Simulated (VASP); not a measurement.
Consider the following.

```
RbF
1.0
    0.00000     2.80566     2.80566
    2.80566     0.00000     2.80566
    2.80566     2.80566     0.00000
Rb F
1 1
Cartesian
  0.00000   0.00000   0.00000
  2.80566   2.80566   2.80566
```

Computed with PBEsol GGA, VASP's PBE PAW potentials (set 64) (plane waves; VASP). Run with 520 eV cut-off, 10×10×10 Γ-centred mesh, Gaussian smearing of 0.010 eV, potentials Rb_sv F.

Q: Give the direction-averaged independent-particle dielectric function (no local fields, no excitons; a broadening of 0.1 eV leaves a tail below the gap, and fine structure carries the noise of the k-mesh).

A: 
| ħω (eV) | ε₁ | ε₂ |
|---|---|---|
| 0.00 | 2.27 | 0.00 |
| 0.40 | 2.27 | 0.00 |
| 0.90 | 2.28 | 0.00 |
| 1.30 | 2.28 | 0.00 |
| 1.80 | 2.30 | 0.00 |
| 2.20 | 2.31 | 0.00 |
| 2.70 | 2.33 | 0.01 |
| 3.10 | 2.36 | 0.01 |
| 3.60 | 2.40 | 0.01 |
| 4.00 | 2.43 | 0.01 |
| 4.50 | 2.49 | 0.01 |
| 4.90 | 2.56 | 0.02 |
| 5.40 | 2.68 | 0.04 |
| 5.90 | 2.92 | 0.16 |
| 6.30 | 2.81 | 0.24 |
| 6.80 | 2.78 | 0.59 |
| 7.20 | 3.04 | 0.46 |
| 7.70 | 2.91 | 1.02 |
| 8.10 | 2.90 | 1.03 |
| 8.60 | 2.85 | 1.07 |
| 9.00 | 2.50 | 1.22 |
| 9.50 | 2.38 | 1.36 |
| 9.90 | 2.07 | 1.32 |
| 10.40 | 2.51 | 0.93 |
| 10.80 | 2.31 | 1.20 |
| 11.30 | 1.77 | 1.30 |
| 11.80 | 1.88 | 0.59 |
| 12.20 | 2.48 | 0.74 |
| 12.70 | 2.59 | 1.01 |
| 13.10 | 2.27 | 1.16 |
| 13.60 | 2.72 | 1.40 |
| 14.00 | 2.56 | 1.33 |
| 14.50 | 3.38 | 1.54 |
| 14.90 | 2.74 | 2.97 |
| 15.40 | 1.65 | 3.22 |
| 15.80 | 1.40 | 2.54 |
| 16.30 | 0.84 | 1.86 |
| 16.70 | 0.98 | 1.65 |
| 17.20 | 1.53 | 1.27 |
| 17.70 | 2.44 | 1.98 |
ε₂ peaks at 9.4 eV (height 1.4), 11.0 eV (height 1.7), 15.4 eV (height 3.2); ε₁(0) averages 2.27, so the electronic refractive index below the gap tends to √2.27 = 1.51.

The compound is RbF in the rock salt structure. It was relaxed first.
